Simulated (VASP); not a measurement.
Input for VASP

### INCAR
```
# general
SYSTEM       =Zn7Tc
PREC         =Accurate
ENCUT        =300
LREAL        =.False.
LASPH        =.True.

# electronic loop
EDIFF        =1E-6
NELM         =100
ALGO         =Normal
LMAXMIX      =4

# smearing
ISMEAR       =-1
SIGMA        =0.1

# functional
GGA          =PS
GGA_COMPAT   =.False.

# spin
MAGMOM       =0.0 0.0 0.0 0.0 0.0 0.0 0.0 0.0 0.0 0.0 0.0 0.0 0.0 0.0 0.0 0.0 0.0 0.0 0.0 0.0 0.0 0.0 0.0 0.0
LSORBIT      =.True.
LNONCOLLINEAR=.True.

# ions
ISIF         =2

# output
LWAVE        =.False.
LCHARG       =.False.
LORBIT       =11
```

File POSCAR:
```
Zn7Tc
1
    0.0000000000     3.8229100000     3.8229100000
    3.8229100000     0.0000000000     3.8229100000
    3.8229100000     3.8229100000     0.0000000000
Zn Tc
7 1
Direct
  0.5000000000   0.0000000000   0.0000000000
  0.5000000000   0.0000000000   0.5000000000
  0.0000000000   0.5000000000   0.5000000000
  0.0000000000   0.5000000000   0.0000000000
  0.5000000000   0.5000000000   0.0000000000
  0.0000000000   0.0000000000   0.5000000000
  0.5000000000   0.5000000000   0.5000000000
  0.0000000000   0.0000000000   0.0000000000
```

**KPOINTS**
```
K-points
0
G
6 6 6
0 0 0
```

POTCAR, in this order: Zn Tc_pv (PBE.64 set). Program: vasp_ncl.

Problem. Translate this PBEsol+SOC calculation to the unnamed code.

Solution. One equivalent input (not run):
Unnamed-code input:
```yaml
crystal:
  lattice:
    - [0.0000000, 3.8229100, 3.8229100]
    - [3.8229100, 0.0000000, 3.8229100]
    - [3.8229100, 3.8229100, 0.0000000]
  atoms:
    - { symbol: Zn, position: [0.5000000, 0.0000000, 0.0000000] }
    - { symbol: Zn, position: [0.5000000, 0.0000000, 0.5000000] }
    - { symbol: Zn, position: [0.0000000, 0.5000000, 0.5000000] }
    - { symbol: Zn, position: [0.0000000, 0.5000000, 0.0000000] }
    - { symbol: Zn, position: [0.5000000, 0.5000000, 0.0000000] }
    - { symbol: Zn, position: [0.0000000, 0.0000000, 0.5000000] }
    - { symbol: Zn, position: [0.5000000, 0.5000000, 0.5000000] }
    - { symbol: Tc, position: [0.0000000, 0.0000000, 0.0000000] }
kpoints:
  mp_grid: { grid: [6, 6, 6] }
hamiltonian:
  xc: pbesol
  pseudopotentials: { kind: paw }
magnetization: { noncollinear: true, spin_orbit: true }
scf:
  occupations: { method: fermi_dirac, width: 0.1 }
  max_iter: 100
output: { forces: true, stress: true, eigenvalues: true }
```
The two are equivalent in intent, not identical: each code has its own PAW files, so the cut-off isn't converted (ENCUT is set for VASP's; basis.ecutwfc is left out, and the unnamed code then takes the one that its files recommend); the unnamed code stops its SCF on the density residual and VASP on the energy change (EDIFF).

The structure comes from a computed database's Zn7Tc entry (Fm-3m); how it stands against other phases isn't given here. The cell was not relaxed at this level. The run is one of a series of settings (GGA_COMPAT = .FALSE., LNONCOLLINEAR = .TRUE., LSORBIT = .TRUE., MAGMOM = 0.0 0.0 0.0 0.0 0.0 0.0 0.0 0.0 0.0 0.0 0.0 0.0 0.0 0.0 0.0 0.0 0.0 0.0 0.0 0.0 0.0 0.0 0.0 0.0, program vasp_ncl against the base run), some of them coarse on purpose.
